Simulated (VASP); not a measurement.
Data:

```xyz
3
Lattice="0.0000 2.8522 2.8522 2.8522 0.0000 2.8522 2.8522 2.8522 0.0000" Properties=species:S:1:pos:R:3 pbc="T T T"
Li     1.4261     1.4261     1.4261
Li     4.2783     4.2783     4.2783
S      0.0000     0.0000     0.0000
```

All values below come from PBE GGA, VASP's PBE PAW potentials (set 64) (plane waves; VASP). Settings: 600 eV cut-off, 8×8×8 Γ-centred mesh, Gaussian smearing of 0.050 eV, potentials Li_sv S.

Stress in GPa, positive for a compressed cell; the cube axes lie along x, y and z, and the ions stay on their sites.

| strain | σxx | σyy | σzz |
|---|---|---|---|
| none | -0.09 | -0.09 | -0.09 |
| εxx = -1.0 %, εyy = -1.0 %, εzz = -1.0 % | 1.21 | 1.21 | 1.21 |
| εyy = +2.0 %, εzz = +2.0 % | -0.76 | -2.00 | -2.00 |
| εyy = +0.5 % | -0.18 | -0.51 | -0.18 |

Task: Fit C11 and C12 to these rows, and predict the stress for εxx = +2.0 %.

Result: Least squares on Δσ_i = −C11 ε_i − C12 (ε_j + ε_k) over all components shown gives C11 = 81 GPa and C12 = 19 GPa, and so σxx, σyy, σzz = -1.71, -0.47, -0.47 GPa. The run gave -1.73, -0.44, -0.44 GPa; the difference holds the non-linear terms and numerical noise.

Left out are shears, moved atoms, failed runs and, from the fit, strains over 2.5 %.

The compound is Li2S in the antifluorite structure.
